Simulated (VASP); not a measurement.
# Li3Au (Fm-3m) in VASP: further runs

Li3Au is run at these levels: PBEsol; tasks: single point.

Everything below comes from runs of VASP 6.6.1. Logs are shortened: lines on timing, memory, paths and dates and some standing lists are left out, and cuts for length are marked.

### Step 1. The cell of the first run

Symmetry: Fm-3m, No. 225, cubic system. Conventional cell: a = 6.249 Å, b = 6.249 Å, c = 6.249 Å, α = 90.00°, β = 90.00°, γ = 90.00°. Within 3.6 Å of Au (site symmetry m-3m) lie 14 Li at 2.71 to 3.12 Å. Within 3.6 Å of Li (site symmetry m-3m) lie 8 Li at 2.71 Å and 6 Au at 3.12 Å. Li (site symmetry -43m) has 4 Au at 2.71 Å and 10 Li at 2.71 to 3.12 Å within 3.6 Å.

### Step 2. Single point, PBEsol

The input, INCAR:

```
PREC = Accurate ; ENCUT = 750
EDIFF = 1E-6 ; ISMEAR = 0
SIGMA = 0.05 ; LREAL = F
LASPH = T ; NELM = 120
ALGO = Normal ; ISIF = 2
LWAVE = F ; LCHARG = F
GGA = PS ; NBANDS = 18
GGA_COMPAT = F
```

The input, KPOINTS:

```
regular mesh
0
Gamma
  6 6 6
```

The input, POSCAR:

```
Li3Au
1.0
    0.0000000000      3.1244534770      3.1244534770
    3.1244534770      0.0000000000      3.1244534770
    3.1244534770      3.1244534770      0.0000000000
Au Li
1 3
Direct
    0.0000000000      0.0000000000      0.0000000000
    0.5000000000      0.5000000000      0.5000000000
    0.2500000000      0.2500000000      0.2500000000
    0.7500000000      0.7500000000      0.7500000000
```

Potentials or basis: VASP PAW PBE potentials, release 64 (Au, Li_sv).

The run is started by

```bash
$ cat potpaw_PBE.64/Au/POTCAR potpaw_PBE.64/Li_sv/POTCAR > POTCAR
$ mpirun -np 1 vasp_std > vasp.out
```

OUTCAR:

```text
PREC = Accurate
   ENCUT = 750
   EDIFF = 1E-6
   ISMEAR = 0
   LREAL = F
   LASPH = T
   NELM = 120
   ISIF = 2
   GGA = PS

 ion  position               nearest neighbor table
   1  0.000  0.000  0.000-   3 2.71   4 2.71   4 2.71   4 2.71   4 2.71   3 2.71   3 2.71   3 2.71

   2  0.500  0.500  0.500-
   3  0.250  0.250  0.250-   1 2.71   1 2.71   1 2.71   1 2.71
   4  0.750  0.750  0.750-   1 2.71   1 2.71   1 2.71   1 2.71

  LATTYP: Found a face centered cubic cell.
 ALAT       =     6.2489069540

  Lattice vectors:

 A1 = (   0.0000000000,   3.1244534770,   3.1244534770)
 A2 = (   3.1244534770,   0.0000000000,   3.1244534770)
 A3 = (   3.1244534770,   3.1244534770,   0.0000000000)

Analysis of symmetry for initial positions (statically):
=====================================================================
 Subroutine PRICEL returns:
 Original cell was already a primitive cell.

 Routine SETGRP: Setting up the symmetry group for a
 face centered cubic supercell.

 Subroutine GETGRP returns: Found 48 space group operations
 (whereof 48 operations were pure point group operations)
 out of a pool of 48 trial point group operations.

The static configuration has the point symmetry O_h .

Analysis of symmetry for dynamics (positions and initial velocities):
=====================================================================
 Subroutine PRICEL returns:
 Original cell was already a primitive cell.

 Routine SETGRP: Setting up the symmetry group for a
 face centered cubic supercell.

 Subroutine GETGRP returns: Found 48 space group operations
 (whereof 48 operations were pure point group operations)
 out of a pool of 48 trial point group operations.

The dynamic configuration has the point symmetry O_h .

 Subroutine INISYM returns: Found 48 space group operations
 (whereof 48 operations are pure point group operations),
 and found     1 'primitive' translations

----------------------------------------------------------------------------------------

                                     Primitive cell

  volume of cell :      61.0031

  direct lattice vectors                    reciprocal lattice vectors
     0.000000000  3.124453477  3.124453477    -0.160027987  0.160027987  0.160027987
     3.124453477  0.000000000  3.124453477     0.160027987 -0.160027987  0.160027987
     3.124453477  3.124453477  0.000000000     0.160027987  0.160027987 -0.160027987

  length of vectors
     4.418644482  4.418644482  4.418644482     0.277176604  0.277176604  0.277176604

  position of ions in fractional coordinates (direct lattice)
     0.000000000  0.000000000  0.000000000
     0.500000000  0.500000000  0.500000000
     0.250000000  0.250000000  0.250000000
     0.750000000  0.750000000  0.750000000

  ion indices of the primitive-cell ions
   primitive index   ion index
                 1           1
                 2           2
                 3           3
                 4           4

----------------------------------------------------------------------------------------

 KPOINTS: regular mesh

Automatic generation of k-mesh.
 Grid dimensions read from file:
 generate k-points for:    6    6    6

 Generating k-lattice:

  Cartesian coordinates                     Fractional coordinates (reciprocal lattice)
    -0.026671331  0.026671331  0.026671331     0.166666667  0.000000000  0.000000000
     0.026671331 -0.026671331  0.026671331     0.000000000  0.166666667  0.000000000
     0.026671331  0.026671331 -0.026671331     0.000000000  0.000000000  0.166666667

  Length of vectors
     0.046196101  0.046196101  0.046196101

  Shift w.r.t. Gamma in fractional coordinates (k-lattice)
     0.000000000  0.000000000  0.000000000

 Subroutine IBZKPT returns following result:
 ===========================================

 Found     16 irreducible k-points:

 Following reciprocal coordinates:
            Coordinates               Weight
  0.000000  0.000000  0.000000      1.000000
  0.166667  0.000000  0.000000      8.000000
  0.333333  0.000000  0.000000      8.000000
  0.500000  0.000000  0.000000      4.000000
  0.166667  0.166667  0.000000      6.000000
  0.333333  0.166667  0.000000     24.000000
[... 8 lines left out ...]
 -0.333333  0.333333  0.166667     24.000000
 -0.333333  0.500000  0.166667     12.000000
   k-points           NKPTS =     16   k-points in BZ     NKDIM =     16   number of bands    NBANDS=     18
   number of dos      NEDOS =    301   number of ions     NIONS =      4
   total plane-waves  NPLWV =  64000
   dimension x,y,z NGX =    40 NGY =   40 NGZ =   40
   dimension x,y,z NGXF=    80 NGYF=   80 NGZF=   80
   ions per type =               1   3
   NGX,Y,Z   is equivalent  to a cutoff of  15.05, 15.05, 15.05 a.u.
   NGXF,Y,Z  is equivalent  to a cutoff of  30.10, 30.10, 30.10 a.u.
 SYSTEM =  unknown system
   PREC   = accura    normal or accurate (medium, high low for compatibility)
   ISTART =      0    job   : 0-new  1-cont  2-samecut
   ICHARG =      2    charge: 1-file 2-atom 10-const
   ISPIN  =      1    spin polarized calculation?
   LNONCOLLINEAR =      F non collinear calculations
   LSORBIT =      F    spin-orbit coupling
   LASPH  =      T    aspherical Exc in radial PAW
   ENCUT  =  750.0 eV  55.12 Ry    7.42 a.u.   9.87  9.87  9.87*2*pi/ulx,y,z
   NELM   =    120;   NELMIN=  2; NELMDL= -5     # of ELM steps
   EDIFF  = 0.1E-05   stopping-criterion for ELM
   LREAL  =      F    real-space projection
   EDIFFG = 0.1E-04   stopping-criterion for IOM
   NSW    =      0    number of steps for IOM
   IBRION =     -1    ionic relax: 0-MD 1-quasi-New 2-CG
   NFREE  =      0    steps in history (QN), initial steepest desc. (CG)
   ISIF   =      2    stress and relaxation
   ISYM   =      2    0-nonsym 1-usesym 2-fastsym
   POTIM  = 0.5000    time-step for ionic-motion
   TEBEG  =    0.0;   TEEND  =   0.0 temperature during run
   PSTRESS=    0.0 pullay stress
   NELECT =      20.0000    total number of electrons
   NUPDOWN=      -1.0000    fix difference up-down
   EMIN   =  10.00;   EMAX   =-10.00  energy-range for DOS
   EFERMI =   0.00;   METHOD = LEGACY
   ISMEAR =     0;   SIGMA  =   0.05  broadening in eV -4-tet -1-fermi 0-gaus
   EFERMI_NEDOS =   21; number of points for ismear=-14 and -15
   IALGO  =     38    algorithm
   IMIX   =      4    mixing-type and parameters
     AMIX     =   0.40;   BMIX     =  1.00
     AMIX_MAG =   1.60;   BMIX_MAG =  1.00
  volume/ion in A,a.u.               =      15.25       102.92
  Fermi-wavevector in a.u.,A,eV,Ry     =   1.128844  2.133207 17.337765  1.274290
  Thomas-Fermi vector in A             =   2.265536
   LORBIT       =      0    0 simple, 1 ext, 2 COOP (PROOUT), +10 PAW based schemes
   GGA     = PS    functional components
   LHFCALC =     F    Hartree Fock is set to
   AEXX    =    0.0000 exact exchange contribution
   IVDW    =     0    specifies the selected vdW correction
   LEPSILON=     F    determine dielectric tensor
   LRPA    =     F    only Hartree local field effects (RPA)
 non-spin polarized calculation
 Gauss-broadening in eV      SIGMA  =   0.05
  energy-cutoff  :      750.00
  volume of cell :       61.00
 maximum number of plane-waves:      2874
   NGX = 19   NGY = 19   NGZ = 19

 number of electron      19.9999993 magnetization

 Free energy of the ion-electron system (eV)
  ---------------------------------------------------
  ext. energy  EPLUGINS =         0.00000000
  ---------------------------------------------------
  free energy    TOTEN  =       -11.26317411 eV

  energy without entropy =      -11.25687845  energy(sigma->0) =      -11.26002628

 E-fermi :   3.7833     XC(G=0):  -9.2852

 val. band max:        3.7325619555   @ k =  -0.3333   0.5000   0.1667
 cond. band min:       3.7871920734   @ k =   0.5000   0.3333   0.0000
 fundamental gap:      0.0546301180
 Fermi energy:         3.7833279905

 k-point     1 :       0.0000    0.0000    0.0000
  band No.  band energies     occupation
      1     -42.0065      2.00000
      2     -41.4366      2.00000
      3     -41.4215      2.00000
      4      -2.3672      2.00000
      5      -0.8493      2.00000
      6      -0.8493      2.00000
[... 10 lines left out ...]
     17      10.5018      0.00000
     18      10.5018      0.00000

 k-point     2 :       0.1667    0.0000    0.0000
  band No.  band energies     occupation
      1     -42.0061      2.00000
      2     -41.4358      2.00000
      3     -41.4227      2.00000
      4      -2.1230      2.00000
      5      -0.8201      2.00000
      6      -0.8011      2.00000
[... 10 lines left out ...]
     17      10.6549      0.00000
     18      10.7197      0.00000

 k-point     3 :       0.3333    0.0000    0.0000
  band No.  band energies     occupation
      1     -42.0052      2.00000
      2     -41.4333      2.00000
      3     -41.4257      2.00000
      4      -1.5740      2.00000
      5      -0.7844      2.00000
      6      -0.7844      2.00000
[... 10 lines left out ...]
     17      12.5044      0.00000
     18      12.5044      0.00000

 k-point     4 :       0.5000    0.0000    0.0000
  band No.  band energies     occupation
      1     -42.0048      2.00000
      2     -41.4301      2.00000
      3     -41.4292      2.00000
      4      -1.3510      2.00000
      5      -0.8113      2.00000
      6      -0.8113      2.00000
[... 10 lines left out ...]
     17      14.4904      0.00000
     18      14.4904      0.00000

 k-point     5 :       0.1667    0.1667    0.0000
  band No.  band energies     occupation
      1     -42.0059      2.00000
      2     -41.4356      2.00000
      3     -41.4230      2.00000
      4      -2.0385      2.00000
      5      -0.8459      2.00000
      6      -0.7566      2.00000
[... 10 lines left out ...]
     17      12.2690      0.00000
     18      12.2690      0.00000

 k-point     6 :       0.3333    0.1667    0.0000
  band No.  band energies     occupation
      1     -42.0052      2.00000
      2     -41.4340      2.00000
      3     -41.4251      2.00000
      4      -1.5548      2.00000
      5      -0.7926      2.00000
      6      -0.7383      2.00000
[... 10 lines left out ...]
     17      12.4464      0.00000
     18      13.7730      0.00000

 k-point     7 :       0.5000    0.1667    0.0000
  band No.  band energies     occupation
      1     -42.0047      2.00000
      2     -41.4310      2.00000
      3     -41.4284      2.00000
      4      -1.1843      2.00000
      5      -0.8043      2.00000
      6      -0.7100      2.00000
[... 10 lines left out ...]
     17      13.1276      0.00000
     18      14.6423      0.00000

 k-point     8 :      -0.3333    0.1667    0.0000
  band No.  band energies     occupation
      1     -42.0048      2.00000
      2     -41.4319      2.00000
      3     -41.4274      2.00000
      4      -1.2371      2.00000
      5      -0.7947      2.00000
      6      -0.7029      2.00000
[... 10 lines left out ...]
     17      11.9251      0.00000
     18      14.4467      0.00000
[... 61 lines left out ...]
     17      14.8003      0.00000
     18      14.8786      0.00000

 k-point    12 :      -0.3333    0.3333    0.0000
  band No.  band energies     occupation
      1     -42.0044      2.00000
      2     -41.4298      2.00000
      3     -41.4298      2.00000
      4      -1.0139      2.00000
      5      -0.6528      2.00000
      6      -0.5654      2.00000
[... 10 lines left out ...]
     17      13.3706      0.00000
     18      13.8111      0.00000

 k-point    13 :       0.5000    0.5000    0.0000
  band No.  band energies     occupation
      1     -42.0043      2.00000
      2     -41.4325      2.00000
      3     -41.4272      2.00000
      4      -1.2389      2.00000
      5      -0.8366      2.00000
      6      -0.3579      2.00000
[... 10 lines left out ...]
     17      14.8443      0.00000
     18      14.8443      0.00000

 k-point    14 :       0.5000    0.3333    0.1667
  band No.  band energies     occupation
      1     -42.0047      2.00000
      2     -41.4323      2.00000
      3     -41.4271      2.00000
      4      -1.1095      2.00000
      5      -0.7904      2.00000
      6      -0.7576      2.00000
[... 10 lines left out ...]
     17      13.1861      0.00000
     18      14.8790      0.00000

 k-point    15 :      -0.3333    0.3333    0.1667
  band No.  band energies     occupation
      1     -42.0044      2.00000
      2     -41.4299      2.00000
      3     -41.4297      2.00000
      4      -0.8952      2.00000
      5      -0.8421      2.00000
      6      -0.5868      2.00000
[... 10 lines left out ...]
     17      13.3185      0.00000
     18      14.5250      0.00000

 k-point    16 :      -0.3333    0.5000    0.1667
  band No.  band energies     occupation
      1     -42.0042      2.00000
      2     -41.4312      2.00000
      3     -41.4285      2.00000
      4      -1.0184      2.00000
      5      -0.7484      2.00000
      6      -0.5174      2.00000
[... 10 lines left out ...]
     17      14.6092      0.00000
     18      15.1993      0.00000

------------------------ aborting loop because EDIFF is reached ----------------------------------------

  FORCE on cell =-STRESS in cart. coord.  units (eV):
  Direction    XX          YY          ZZ          XY          YZ          ZX
  --------------------------------------------------------------------------------------
  -------------------------------------------------------------------------------------
  Total       -0.2676954     -0.2676954     -0.2676954      0.0000000     -0.0000000      0.0000000
  in kB       -7.0307111     -7.0307111     -7.0307111      0.0000000     -0.0000000      0.0000000
  external PRESSURE =      -7.0307111 kB  Pullay stress =       0.0000000 kB

 VOLUME and BASIS-vectors are now :
 -----------------------------------------------------------------------------
  energy-cutoff  :      750.00
  volume of cell :       61.00
      direct lattice vectors                 reciprocal lattice vectors
     0.000000000  3.124453477  3.124453477    -0.160027987  0.160027987  0.160027987
     3.124453477  0.000000000  3.124453477     0.160027987 -0.160027987  0.160027987
     3.124453477  3.124453477  0.000000000     0.160027987  0.160027987 -0.160027987

 POSITION                                       TOTAL-FORCE (eV/Angst)
 -----------------------------------------------------------------------------------
      0.00000      0.00000      0.00000        -0.000000     -0.000000     -0.000000
      3.12445      3.12445      3.12445        -0.000000     -0.000000     -0.000000
      1.56223      1.56223      1.56223         0.000000     -0.000000     -0.000000
      4.68668      4.68668      4.68668         0.000000      0.000000      0.000000
 -----------------------------------------------------------------------------------
    total drift:                               -0.000000      0.000000      0.000000

  FREE ENERGIE OF THE ION-ELECTRON SYSTEM (eV)
  ---------------------------------------------------
  free  energy   TOTEN  =       -11.2631741126 eV

  energy  without entropy=      -11.2568784546  energy(sigma->0) =      -11.26002628
```

It took 28 s on 1 thread of Intel Xeon 8481C, shared host; peak memory 0.25 GiB.

Results:

```yaml
Free_energy: -11.2632 eV
Pressure: -0.7 GPa
Band_gap_on_the_k_mesh: zero (bands 10 and 11 overlap by 4.60 eV)
```

Levels at points of the mesh, in eV from the Fermi level:
```csv
k point,band 7,band 8,band 9,band 10,band 11,band 12,band 13,band 14
"(0.00, 0.00, 0.00)",-4.63,-4.25,-4.25,3.94,3.94,3.94,5.83,5.83
"(0.50, 0.00, 0.00)",-4.14,-4.14,-3.72,-2.22,2.93,2.93,4.47,4.47
"(0.50, 0.50, 0.00)",-4.14,-4.09,-3.26,-1.48,-0.06,-0.06,3.85,6.32
```

Caveat: the PAW data sets were made with another functional, which shifts forces and pressure a little; spin-orbit coupling is left out, which moves the levels of the heavy elements.

### Step 3. Single point, PBEsol

This run uses another cell than the first one, of 15.03 Å³/atom.

The input, INCAR:

```
ALGO = Normal
EDIFF = 1E-6
ENCUT = 750
GGA = PS
GGA_COMPAT = F
ISIF = 2
ISMEAR = 0
LASPH = T
LCHARG = T
LELF = T
LREAL = F
LVHAR = T
LWAVE = F
NBANDS = 18
NELM = 120
PREC = Accurate
SIGMA = 0.05
```

The input, KPOINTS:

```
k-points
0
Gamma
  6 6 6
```

The input, POSCAR:

```
Li3Au
1.0
    0.0000000000      3.1089856322      3.1089856322
    3.1089856322      0.0000000000      3.1089856322
    3.1089856322      3.1089856322      0.0000000000
Au Li
1 3
Direct
    0.0000000000      0.0000000000      0.0000000000
    0.5000000000      0.5000000000      0.5000000000
    0.2500000000      0.2500000000      0.2500000000
    0.7500000000      0.7500000000      0.7500000000
```

Potentials or basis: VASP PAW PBE potentials, release 64 (Au, Li_sv).

The run is started by

```bash
$ cat potpaw_PBE.64/Au/POTCAR potpaw_PBE.64/Li_sv/POTCAR > POTCAR
$ mpirun -np 1 vasp_std > vasp.out
```

OUTCAR:

```text
EDIFF = 1E-6
   ENCUT = 750
   GGA = PS
   ISIF = 2
   ISMEAR = 0
   LASPH = T
   LREAL = F
   NELM = 120
   PREC = Accurate

 ion  position               nearest neighbor table
   1  0.000  0.000  0.000-   4 2.69   4 2.69   4 2.69   3 2.69   4 2.69   3 2.69   3 2.69   3 2.69

   2  0.500  0.500  0.500-
   3  0.250  0.250  0.250-   1 2.69   1 2.69   1 2.69   1 2.69
   4  0.750  0.750  0.750-   1 2.69   1 2.69   1 2.69   1 2.69
[... 523 lines left out ...]

  FORCE on cell =-STRESS in cart. coord.  units (eV):
  Direction    XX          YY          ZZ          XY          YZ          ZX
  --------------------------------------------------------------------------------------
  -------------------------------------------------------------------------------------
  Total       -0.0634300     -0.0634300     -0.0634300      0.0000000      0.0000000     -0.0000000
  in kB       -1.6909050     -1.6909050     -1.6909050      0.0000000      0.0000000     -0.0000000
  external PRESSURE =      -1.6909050 kB  Pullay stress =       0.0000000 kB

 VOLUME and BASIS-vectors are now :
 -----------------------------------------------------------------------------
  energy-cutoff  :      750.00
  volume of cell :       60.10
      direct lattice vectors                 reciprocal lattice vectors
     0.000000000  3.108985632  3.108985632    -0.160824159  0.160824159  0.160824159
     3.108985632  0.000000000  3.108985632     0.160824159 -0.160824159  0.160824159
     3.108985632  3.108985632  0.000000000     0.160824159  0.160824159 -0.160824159

 POSITION                                       TOTAL-FORCE (eV/Angst)
 -----------------------------------------------------------------------------------
      0.00000      0.00000      0.00000        -0.000000      0.000000     -0.000000
      3.10899      3.10899      3.10899        -0.000000      0.000000     -0.000000
      1.55449      1.55449      1.55449         0.000000      0.000000     -0.000000
      4.66348      4.66348      4.66348         0.000000     -0.000000      0.000000
 -----------------------------------------------------------------------------------
    total drift:                               -0.000000      0.000000      0.000000

  FREE ENERGIE OF THE ION-ELECTRON SYSTEM (eV)
  ---------------------------------------------------
  free  energy   TOTEN  =       -11.2647492856 eV

  energy  without entropy=      -11.2585483876  energy(sigma->0) =      -11.26164884
```

stdout:

```text
POSCAR found type information on POSCAR AuLi
 POSCAR found :  2 types and       4 ions
 scaLAPACK will be used
 -----------------------------------------------------------------------------
|                                                                             |
|                                                                             |
|     You enforced a specific xc type in the INCAR file but a different       |
|     I HOPE YOU KNOW WHAT YOU ARE DOING!                                     |
|                                                                             |
 -----------------------------------------------------------------------------

 LDA part: xc-table for (Slater+PW92), standard interpolation
 POSCAR, INCAR and KPOINTS ok, starting setup
 FFT: planning ... GRIDC
 FFT: planning ... GRID_SOFT
 FFT: planning ... GRID
 WAVECAR not read
 entering main loop
```

Wall time 47 s (1 thread of Intel Xeon 8481C, shared host); peak memory 0.24 GiB.

What came out:

```
Free energy            : -11.2647 eV
Pressure               : -0.2 GPa
Band gap on the k mesh : zero (bands 10 and 11 overlap by 4.63 eV)
```

Caveat: the PAW data sets were made with another functional, which shifts forces and pressure a little; spin-orbit coupling is left out, which moves the levels of the heavy elements.

(Continued in part 2 of 2.)

The gap in the log of VASP goes by the Fermi energy; the results here count the filled bands.